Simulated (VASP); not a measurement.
Method: modified Becke-Johnson potential (mBJ), VASP's LDA PAW potentials (set 64) (plane waves; VASP).

VASP input:

INCAR:
```
ALGO  =  Normal
EDIFF  =  1E-6
ENCUT  =  520
ISIF  =  0
ISMEAR  =  0
LASPH  =  .TRUE.
LCHARG  =  .FALSE.
LMAXMIX  =  4
LMIXTAU  =  .TRUE.
LORBIT  =  11
LREAL  =  .FALSE.
LWAVE  =  .FALSE.
METAGGA  =  MBJ
NELM  =  200
PREC  =  Accurate
SIGMA  =  0.05
SYSTEM  =  GaN
```

### KPOINTS_OPT
```
k-points along high-symmetry lines
15
Line-mode
Reciprocal
  0.000000   0.000000   0.000000 ! GAMMA
  0.500000   0.500000   0.000000 ! S

  0.000000   0.000000   0.000000 ! GAMMA
  0.000000   0.000000   0.500000 ! Z

  0.000000   0.000000   0.000000 ! GAMMA
  0.500000   0.000000   0.000000 ! X

  0.000000   0.000000   0.000000 ! GAMMA
  0.000000   0.500000   0.000000 ! Y

  0.000000   0.000000   0.000000 ! GAMMA
  0.500000   0.000000   0.500000 ! U

  0.000000   0.000000   0.000000 ! GAMMA
  0.000000   0.500000   0.500000 ! T

  0.500000   0.500000   0.000000 ! S
  0.500000   0.500000   0.500000 ! R

  0.000000   0.000000   0.500000 ! Z
  0.500000   0.500000   0.500000 ! R
```

### POSCAR
```
GaN
1.0
  3.1253892976   0.0000000000   0.0000000000
  0.0000000000   3.1253892976   0.0000000000
  0.0000000000   0.0000000000   4.5086209161
Ga N
2 2
Direct
  0.0000000000   0.0000000000   0.0000000000
  0.5000000000   0.5000000000   0.5000000000
  0.5000000000   0.0000000000   0.2500000000
  0.0000000000   0.5000000000   0.7500000000
```

### KPOINTS
```
Automatic mesh
0
Gamma
7 7 5
0 0 0
```

POTCAR, in this order: Ga_d N (LDA.64 set). Program: vasp_std. Read from the step before: WAVECAR.

The resulting files:

**OSZICAR**
```
       N       E                     dE             d eps       ncg     rms          rms(c)
DAV:   1    -0.627574125710E+02   -0.62757E+02   -0.64258E+00  1728   0.424E+01    0.198E+00
DAV:   2    -0.634079456765E+02   -0.65053E+00   -0.50563E+00  1728   0.324E+01    0.348E+00
DAV:   3    -0.640949968205E+02   -0.68705E+00   -0.53286E-01  1514   0.647E+00    0.396E+00
DAV:   4    -0.630783727158E+02    0.10166E+01   -0.26788E-01  1746   0.629E+00    0.307E+00
DAV:   5    -0.608808812817E+02    0.21975E+01   -0.50821E-01  1770   0.489E+00    0.109E+00
DAV:   6    -0.601237674097E+02    0.75711E+00   -0.27367E-02  1928   0.218E+00    0.775E-01
DAV:   7    -0.596965577913E+02    0.42721E+00   -0.65862E-02  1466   0.209E+00    0.519E-01
DAV:   8    -0.595945894087E+02    0.10197E+00   -0.40122E-03  1650   0.651E-01    0.468E-01
DAV:   9    -0.594616798150E+02    0.13291E+00   -0.29186E-03  1356   0.561E-01    0.371E-01
DAV:  10    -0.588635369262E+02    0.59814E+00   -0.26163E-02  1350   0.114E+00    0.136E-01
DAV:  11    -0.588357567092E+02    0.27780E-01   -0.17091E-03  1794   0.646E-01    0.146E-01
DAV:  12    -0.588449825038E+02   -0.92258E-02   -0.61177E-04  2020   0.401E-01    0.105E-01
DAV:  13    -0.588785567704E+02   -0.33574E-01   -0.31920E-04  2026   0.257E-01    0.541E-02
DAV:  14    -0.589634288595E+02   -0.84872E-01   -0.38460E-04  1704   0.196E-01    0.792E-02
DAV:  15    -0.589128150544E+02    0.50614E-01   -0.33457E-04  1392   0.173E-01    0.255E-02
DAV:  16    -0.589100871738E+02    0.27279E-02   -0.87737E-05  1676   0.149E-01    0.111E-02
DAV:  17    -0.589022431113E+02    0.78441E-02   -0.13339E-05  1770   0.522E-02    0.491E-03
DAV:  18    -0.589005670186E+02    0.16761E-02   -0.25115E-06  1158   0.142E-02    0.329E-03
DAV:  19    -0.589005173674E+02    0.49651E-04   -0.74542E-07   678   0.740E-03    0.339E-03
DAV:  20    -0.588989276392E+02    0.15897E-02   -0.21703E-07   678   0.101E-02    0.116E-03
DAV:  21    -0.588986437094E+02    0.28393E-03   -0.17275E-07   678   0.401E-03    0.670E-04
DAV:  22    -0.588985675615E+02    0.76148E-04   -0.51310E-08   678   0.220E-03    0.800E-04
DAV:  23    -0.588982713479E+02    0.29621E-03   -0.22449E-08   678   0.156E-03    0.516E-04
DAV:  24    -0.588982230884E+02    0.48259E-04   -0.65154E-09   678   0.112E-03    0.343E-04
DAV:  25    -0.588980544579E+02    0.16863E-03   -0.35777E-09   666   0.858E-04    0.123E-04
DAV:  26    -0.588981213625E+02   -0.66905E-04   -0.35816E-09   678   0.604E-04    0.695E-05
DAV:  27    -0.588980875968E+02    0.33766E-04   -0.81481E-10   672   0.442E-04    0.289E-05
DAV:  28    -0.588980744520E+02    0.13145E-04   -0.36075E-10   678   0.245E-04    0.179E-05
DAV:  29    -0.588980559607E+02    0.18491E-04   -0.15794E-10   672   0.135E-04    0.978E-06
DAV:  30    -0.588980662613E+02   -0.10301E-04   -0.67927E-11   678   0.129E-04    0.543E-06
DAV:  31    -0.588980568110E+02    0.94503E-05   -0.41985E-11   666   0.683E-05    0.504E-06
DAV:  32    -0.588980541182E+02    0.26928E-05   -0.21221E-11   678   0.496E-05    0.672E-06
DAV:  33    -0.588980553101E+02   -0.11919E-05   -0.10960E-11   666   0.422E-05    0.609E-06
DAV:  34    -0.588980572559E+02   -0.19458E-05   -0.83082E-12   678   0.333E-05    0.284E-06
DAV:  35    -0.588980580870E+02   -0.83115E-06   -0.30113E-12   678   0.196E-05
   1 F= -.58898058E+02 E0= -.58898058E+02  d E =-.488687E-16
       N       E                     dE             ncg
       N       E                     dE             ncg
       N       E                     dE             ncg
       N       E                     dE             ncg
```

File OUTCAR:
```
------------------------ aborting loop because EDIFF is reached ----------------------------------------
  volume of cell :       44.04
      direct lattice vectors                 reciprocal lattice vectors
     3.125389298  0.000000000  0.000000000     0.319960141  0.000000000  0.000000000
     0.000000000  3.125389298  0.000000000     0.000000000  0.319960141  0.000000000
     0.000000000  0.000000000  4.508620916     0.000000000  0.000000000  0.221797312
  FREE ENERGIE OF THE ION-ELECTRON SYSTEM (eV)
  ---------------------------------------------------
  free  energy   TOTEN  =       -58.8980580870 eV

  energy  without entropy=      -58.8980580870  energy(sigma->0) =      -58.89805809

     CMBJ =    1.0000

     CMBJA=   -0.0120

     CMBJB=    1.0230

     CMBJE=    0.5000

    CMBJ =    1.3387

 total charge

# of ion       s       p       d       tot
------------------------------------------
    1        0.647   0.735  10.213  11.595
    2        0.647   0.735  10.213  11.595
    3        1.287   2.596   0.000   3.882
    4        1.287   2.596   0.000   3.882
--------------------------------------------------
tot          3.868   6.660  20.426  30.954
```
(Selected blocks of OUTCAR.)

**OUTCAR**
```
 val. band max:        6.2865829025   @ k =   0.0000   0.0000   0.0000

 cond. band min:       9.3470876699   @ k =   0.0000   0.0000   0.0000


 Fermi energy:         6.5566774566

 k-point     1 :       0.0000    0.0000    0.0000
  band No.  band energies     occupation
      1     -10.3726      2.00000
      2      -9.2236      2.00000
      3      -7.1201      2.00000
      4      -7.1014      2.00000
      5      -7.1014      2.00000
      6      -6.8711      2.00000
      7      -6.7838      2.00000
      8      -6.7838      2.00000
      9      -6.6443      2.00000
     10      -6.6435      2.00000
     11      -6.5707      2.00000
     12      -5.4718      2.00000
     13       0.3929      2.00000
     14       3.7079      2.00000
     15       3.7079      2.00000
     16       6.1948      2.00000
     17       6.2866      2.00000
     18       6.2866      2.00000
     19       9.3471      0.00000
     20      10.9719      0.00000
     21      14.8009      0.00000
     22      18.2292      0.00000

 k-point     2 :       0.1429    0.0000    0.0000
  band No.  band energies     occupation
      1     -10.2352      2.00000
      2      -9.2266      2.00000
      3      -7.0935      2.00000
      4      -7.0848      2.00000
      5      -7.0443      2.00000
      6      -6.8789      2.00000
      7      -6.7989      2.00000
      8      -6.7853      2.00000
      9      -6.6510      2.00000
     10      -6.6394      2.00000
     11      -6.5868      2.00000
     12      -5.3716      2.00000
     13       0.5279      2.00000
     14       2.9612      2.00000
     15       3.8881      2.00000
     16       5.1726      2.00000
     17       5.8806      2.00000
     18       6.2311      2.00000
     19      10.2969      0.00000
     20      11.6996      0.00000
     21      15.3706      0.00000
     22      17.5185      0.00000

 k-point     3 :       0.2857    0.0000    0.0000
  band No.  band energies     occupation
      1      -9.8991      2.00000
...
```

mBJ is a potential without an energy functional, so only the levels count.

The compound is GaN in the zinc blende structure, a metastable form; wurtzite is the usual one. This cell is a film held at an in-plane strain of -1 % and -1 %.
